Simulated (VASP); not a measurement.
# ErO (Pm-3m) in VASP: a series of runs, part 2 of 2

VASP 6.6.1.

## Step 5: Single point, PBEsol+U, collinear spin, ferromagnetic start

The input, INCAR:

```
ALGO = Normal
EDIFF = 1E-6
ENCUT = 520
GGA = PS
ISIF = 2
ISMEAR = 0
ISPIN = 2
LASPH = T
LCHARG = T
LDAU = T
LDAUJ = 0 0
LDAUL = 3 -1
LDAUPRINT = 1
LDAUTYPE = 2
LDAUU = 2 0
LELF = T
LMAXMIX = 6
LORBIT = 11
LREAL = F
LVHAR = T
LWAVE = F
MAGMOM = 3 0
NELM = 100
NUPDOWN = 2
PREC = Accurate
SIGMA = 0.05
```

The input, KPOINTS:

```
k-points
0
Gamma
  7 7 7
```

The input, POSCAR:

```
ErO
1.0
    2.7442915000      0.0000000000      0.0000000000
    0.0000000000      2.7442915000      0.0000000000
    0.0000000000      0.0000000000      2.7442915000
Er O
1 1
Direct
    0.0000000000      0.0000000000      0.0000000000
    0.5000000000      0.5000000000      0.5000000000
```

Potentials or basis: VASP PAW PBE potentials, release 64 (Er, O).

Launch:

```sh
cat potpaw_PBE.64/Er/POTCAR potpaw_PBE.64/O/POTCAR > POTCAR
mpirun -np 1 vasp_std > vasp.out
```

OUTCAR:

```text
EDIFF = 1E-6
   ENCUT = 520
   GGA = PS
   ISIF = 2
   ISMEAR = 0
   ISPIN = 2
   LASPH = T
   LORBIT = 11
   LREAL = F
   NELM = 100
   NUPDOWN = 2
   PREC = Accurate

 ion  position               nearest neighbor table
   1  0.000  0.000  0.000-   2 2.38   2 2.38   2 2.38   2 2.38   2 2.38   2 2.38   2 2.38   2 2.38

   2  0.500  0.500  0.500-   1 2.38   1 2.38   1 2.38   1 2.38   1 2.38   1 2.38   1 2.38   1 2.38

  LATTYP: Found a simple cubic cell.
 ALAT       =     2.7442915000

  Lattice vectors:

 A1 = (   2.7442915000,   0.0000000000,   0.0000000000)
 A2 = (   0.0000000000,   2.7442915000,   0.0000000000)
 A3 = (   0.0000000000,   0.0000000000,   2.7442915000)

Analysis of symmetry for initial positions (statically):
=====================================================================
 Subroutine PRICEL returns:
 Original cell was already a primitive cell.

 Routine SETGRP: Setting up the symmetry group for a
 simple cubic supercell.

 Subroutine GETGRP returns: Found 48 space group operations
 (whereof 48 operations were pure point group operations)
 out of a pool of 48 trial point group operations.

The static configuration has the point symmetry O_h .

Analysis of symmetry for dynamics (positions and initial velocities):
=====================================================================
 Subroutine PRICEL returns:
 Original cell was already a primitive cell.

 Routine SETGRP: Setting up the symmetry group for a
 simple cubic supercell.

 Subroutine GETGRP returns: Found 48 space group operations
 (whereof 48 operations were pure point group operations)
 out of a pool of 48 trial point group operations.

The dynamic configuration has the point symmetry O_h .

[... 191 lines left out ...]

 Free energy of the ion-electron system (eV)
  ---------------------------------------------------
  ext. energy  EPLUGINS =         0.00000000
  ---------------------------------------------------
  free energy    TOTEN  =       -14.00576403 eV

  energy without entropy =      -13.99836071  energy(sigma->0) =      -14.00206237

 E-fermi :   7.5265     XC(G=0): -14.1852

 val. band max:        7.5112780136   @ k =   0.4286   0.4286   0.2857
 cond. band min:       5.7155022428   @ k =   0.0000   0.0000   0.0000
 fundamental gap:     -1.7957757708
 Fermi energy:         5.5665091462

 spin component 1

 k-point     1 :       0.0000    0.0000    0.0000
  band No.  band energies     occupation
      1     -42.2060      1.00000
      2     -15.2301      1.00000
      3     -15.2301      1.00000
      4     -15.2301      1.00000
      5     -13.6591      1.00000
      6       2.8375      1.00000
[... 436 lines left out ...]
      6      -1.2054      1.00000
[... 12 lines left out ...]
     19      18.6416      0.00000
     20      18.6419      0.00000
 Fermi energy:         7.5265121702

 spin component 2

 k-point     1 :       0.0000    0.0000    0.0000
  band No.  band energies     occupation
      1     -41.3618      1.00000
      2     -14.6478      1.00000
      3     -14.6478      1.00000
      4     -14.6478      1.00000
      5     -13.6193      1.00000
      6       3.1414      1.00000
[... 449 lines left out ...]
     19      18.6898      0.00000
     20      18.7401      0.00000

------------------------ aborting loop because EDIFF is reached ----------------------------------------

  FORCE on cell =-STRESS in cart. coord.  units (eV):
  Direction    XX          YY          ZZ          XY          YZ          ZX
  --------------------------------------------------------------------------------------
  -------------------------------------------------------------------------------------
  Total        5.1698386      5.1698386      5.1698386     -0.0000000     -0.0000000      0.0000000
  in kB      400.7715168    400.7715168    400.7715168     -0.0000000     -0.0000000      0.0000000
  external PRESSURE =     400.7715168 kB  Pullay stress =       0.0000000 kB

 VOLUME and BASIS-vectors are now :
 -----------------------------------------------------------------------------
  energy-cutoff  :      520.00
  volume of cell :       20.67
      direct lattice vectors                 reciprocal lattice vectors
     2.744291500  0.000000000  0.000000000     0.364392777  0.000000000  0.000000000
     0.000000000  2.744291500  0.000000000     0.000000000  0.364392777  0.000000000
     0.000000000  0.000000000  2.744291500     0.000000000  0.000000000  0.364392777

 POSITION                                       TOTAL-FORCE (eV/Angst)
 -----------------------------------------------------------------------------------
      0.00000      0.00000      0.00000         0.000000      0.000000      0.000000
      1.37215      1.37215      1.37215         0.000000      0.000000      0.000000
 -----------------------------------------------------------------------------------
    total drift:                               -0.000000      0.000000      0.000000

  FREE ENERGIE OF THE ION-ELECTRON SYSTEM (eV)
  ---------------------------------------------------
  free  energy   TOTEN  =       -14.0057640268 eV

  energy  without entropy=      -13.9983607128  energy(sigma->0) =      -14.00206237

 total charge

# of ion       s       p       d       f       tot
--------------------------------------------------
    1        2.071   5.846   0.658  11.552  20.126
    2        1.550   3.519   0.000   0.000   5.069
--------------------------------------------------
tot          3.620   9.364   0.658  11.552  25.194

 magnetization (x)

# of ion       s       p       d       f       tot
--------------------------------------------------
    1       -0.002  -0.027  -0.183   2.268   2.057
    2        0.001   0.022   0.000   0.000   0.023
--------------------------------------------------
tot         -0.001  -0.005  -0.183   2.268   2.080
```

OSZICAR:

```text
N       E                     dE             d eps       ncg     rms          rms(c)
DAV:   1     0.171371632755E+03    0.17137E+03   -0.11490E+04  2348   0.911E+03
DAV:   2     0.154148596415E+02   -0.15596E+03   -0.14255E+03  2288   0.604E+02
DAV:   3    -0.988256837876E+01   -0.25297E+02   -0.24240E+02  2356   0.184E+02
DAV:   4    -0.134319609829E+02   -0.35494E+01   -0.34733E+01  3060   0.533E+01
DAV:   5    -0.138308129328E+02   -0.39885E+00   -0.39589E+00  2776   0.195E+01    0.385E+01
DAV:   6    -0.139090127715E+02   -0.78200E-01   -0.12341E+01  2656   0.111E+02    0.309E+01
DAV:   7    -0.138153149076E+02    0.93698E-01   -0.72846E+00  2364   0.140E+02    0.248E+01
DAV:   8    -0.138296868147E+02   -0.14372E-01   -0.48685E+00  2420   0.621E+01    0.118E+01
DAV:   9    -0.139578933273E+02   -0.12821E+00   -0.54442E-01  3076   0.308E+01    0.590E+00
DAV:  10    -0.139851521237E+02   -0.27259E-01   -0.36156E-02  3056   0.684E+00    0.333E+00
DAV:  11    -0.140052628608E+02   -0.20111E-01   -0.44292E-02  2552   0.550E+00    0.108E+00
DAV:  12    -0.140055392384E+02   -0.27638E-03   -0.13080E-02  2588   0.417E+00    0.646E-01
DAV:  13    -0.140057429693E+02   -0.20373E-03   -0.12301E-03  3024   0.592E-01    0.396E-01
DAV:  14    -0.140057804120E+02   -0.37443E-04   -0.34852E-04  2816   0.610E-01    0.209E-01
DAV:  15    -0.140057632329E+02    0.17179E-04   -0.22462E-04  2520   0.484E-01    0.665E-02
DAV:  16    -0.140057623652E+02    0.86768E-06   -0.33954E-05  2868   0.154E-01    0.816E-02
DAV:  17    -0.140057636425E+02   -0.12773E-05   -0.50903E-06  2032   0.435E-02    0.583E-02
DAV:  18    -0.140057640268E+02   -0.38424E-06   -0.10115E-06  1372   0.234E-02
   1 F= -.14005764E+02 E0= -.14002062E+02  d E =-.740331E-02  mag=     2.0000
```

Run time: 22 s. Hardware: 1 thread of Intel Xeon 6975P-C (Granite Rapids), shared host; peak memory 0.15 GiB.

What came out:

- Free energy: -14.0058 eV
- Pressure: 40.1 GPa
- Net moment: 2.00 μB per cell
- Site moments: Er +2.06; O +0.02 μB
- Valence electrons inside the program's atomic spheres: Er 20.13; O 5.07

Eigenvalues of the final occupation matrices:
| site | spin | trace | eigenvalues |
| --- | --- | --- | --- |
| site 1 f | 1 | 6.92 | 0.98 0.98 0.98 0.99 0.99 0.99 1.01 |
| site 1 f | 2 | 4.65 | 0.03 0.56 0.56 0.56 0.98 0.98 0.98 |

Caveat: the magnetic or orbital state may not be the lowest; the pressure on the cell as given is tens of GPa; the PAW data sets were made with another functional, which shifts forces and pressure a little; spin-orbit coupling is left out, which moves the levels of the heavy elements; the total moment is fixed, so each spin has its own Fermi level. The state reached can hang on the start; a lower one may exist.

## Step 6: Summary

| spin | fixed moment (μB) | gap on the mesh (eV) | pressure (GPa) | moment (μB) |
| --- | --- | --- | --- | --- |
| collinear, ferromagnetic start | - | none | 38.7 | 2.20 |
| collinear, zero start | - | none | 38.4 | 0.43 |
| collinear, random start | - | none | 38.1 | 2.20 |
| collinear, ferromagnetic start | 2 | - | 40.1 | 2.00 |

Alike in all rows: task single point; level PBEsol+U; potentials or basis VASP PAW PBE potentials, release 64 (Er, O); Er f U = 2 eV; cell as given; k mesh 7 × 7 × 7; cutoff (eV) 520; smearing gaussian 0.05 eV.

Every run on the cell as given and a fine mesh finds a metal.

Caveats: the magnetic or orbital state may not be the lowest; the pressure on the cell as given is tens of GPa; the PAW data sets were made with another functional, which shifts forces and pressure a little; spin-orbit coupling is left out, which moves the levels of the heavy elements; the total moment is fixed, so each spin has its own Fermi level (some runs).

Total energies depend on the potentials used, so only differences within one code and one set of settings carry meaning.
